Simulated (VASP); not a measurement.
A cell of MgO (rock salt) near equilibrium:

```
CELL_PARAMETERS angstrom
      0.00000     2.12345     2.12345
      2.12345     0.00000     2.12345
      2.12345     2.12345     0.00000
ATOMIC_POSITIONS crystal
  Mg 0.00000 0.00000 0.00000
  O  0.50000 0.50000 0.50000
```

Calculation: PBE GGA, VASP's PBE PAW potentials (set 64) (plane waves; VASP).

```
run               ΔE (meV/atom)    σxx    σyy    σzz  largest shear component, with its sign (GPa)  gap (eV)
----------------  -------------  -----  -----  -----  --------------------------------------------  --------
as it is                    0.0  -0.24  -0.24  -0.24                                          0.00      4.49
after one change           15.9  13.91   3.70   3.70                                          0.00      4.84
```
Stress is in GPa, positive when the cell is compressed; gaps are those on the k-mesh, and 0.00 means metallic.

Question: What was changed between the two runs?
A. shear strain γ_yz = +2.0 %
B. uniaxial strain of -4.0 % along x
C. biaxial strain of -1.0 % in the xz plane
D. shear strain γ_xy = -4.0 %

Answer: B, uniaxial strain of -4.0 % along x

The compound is MgO in the rock salt structure.
